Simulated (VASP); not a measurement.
VASP runs on BaAg$_{2}$GeS$_{4}$ (space group I-42m) share one base input (PBEsol GGA, plane waves, VASP's PBE PAW potentials (set 64)) and change the settings named in each case.

**KPOINTS**
```
Automatic mesh
0
Gamma
4 4 4
0 0 0
```

POSCAR:
```
BaAg2GeS4
6.3855370
 -0.5373275576   0.5373275576   0.6500447809
  0.5373275576  -0.5373275576   0.6500447809
  0.5373275576   0.5373275576  -0.6500447809
Ba Ag Ge S
1 2 1 4
Direct
  0.0000000000   0.0000000000   0.0000000000
  0.2500000000   0.7500000000   0.5000000000
  0.7500000000   0.2500000000   0.5000000000
  0.5000000000   0.5000000000   0.0000000000
  0.1555300000   0.1555300000   0.6221200000
  0.8444700000   0.4665900000   0.0000000000
  0.5334100000   0.5334100000   0.3778800000
  0.4665900000   0.8444700000   0.0000000000
```

INCAR:
```
SYSTEM = BaAg2GeS4
PREC = Accurate
ENCUT = 300
EDIFF = 1E-6
NELM = 100
ALGO = Normal
LREAL = .FALSE.
LASPH = .TRUE.
ISMEAR = -1
SIGMA = 0.02
GGA = PS
LMAXMIX = 4
LWAVE = .FALSE.
LCHARG = .FALSE.
ISIF = 2
```

POTCAR, in this order: Ba_sv Ag Ge_d S (PBE.64 set). Program: vasp_std.

```json
[
 {"change": "base run", "E(σ→0) (eV/atom)": "-4.6724", "pressure (GPa)": "-3.53", "gap on the mesh (eV)": "0.45"},
 {"change": "GGA removed, POTCAR Ba_sv Ag Ge_d S (LDA.64 set)", "E(σ→0) (eV/atom)": "-4.9599", "pressure (GPa)": "?", "gap on the mesh (eV)": "?"},
 {"change": "GGA_COMPAT = .FALSE., LNONCOLLINEAR = .TRUE., LSORBIT = .TRUE., MAGMOM = 0.0 0.0 0.0 0.0 0.0 0.0 0.0 0.0 0.0 0.0 0.0 0.0 0.0 0.0 0.0 0.0 0.0 0.0 0.0 0.0 0.0 0.0 0.0 0.0, program vasp_ncl", "E(σ→0) (eV/atom)": "-4.7038", "pressure (GPa)": "?", "gap on the mesh (eV)": "0.45"},
 {"change": "KPOINTS 2×2×2 Γ-centred mesh", "E(σ→0) (eV/atom)": "-4.6627", "pressure (GPa)": "-3.44", "gap on the mesh (eV)": "0.44"}
]
```

Q: Some entries are withheld; supply them.

A: 
- GGA_COMPAT = .FALSE., LNONCOLLINEAR = .TRUE., LSORBIT = .TRUE., MAGMOM = 0.0 0.0 0.0 0.0 0.0 0.0 0.0 0.0 0.0 0.0 0.0 0.0 0.0 0.0 0.0 0.0 0.0 0.0 0.0 0.0 0.0 0.0 0.0 0.0, program vasp_ncl, pressure (GPa): -3.55
- GGA removed, POTCAR Ba_sv Ag Ge_d S (LDA.64 set), pressure (GPa): -5.43
- GGA removed, POTCAR Ba_sv Ag Ge_d S (LDA.64 set), gap on the mesh (eV): 0.37

Energies of different potentials or functionals have different zeros.  Unless said otherwise, spin-orbit coupling is left out, though it shifts the bands of the heavy elements here. At 300 eV the pressure can carry a Pulay error.

Left out are runs that ran out of time, are held back, or changed the cell or the kind of run, fixed moments of cells without a moment, rows past the twelfth, gaps on odd meshes, pressures of charged cells and columns that move by less than the noise.

The structure comes from a computed database's BaAg2GeS4 entry; how it stands against other phases isn't given here. The cell was not relaxed at this level.
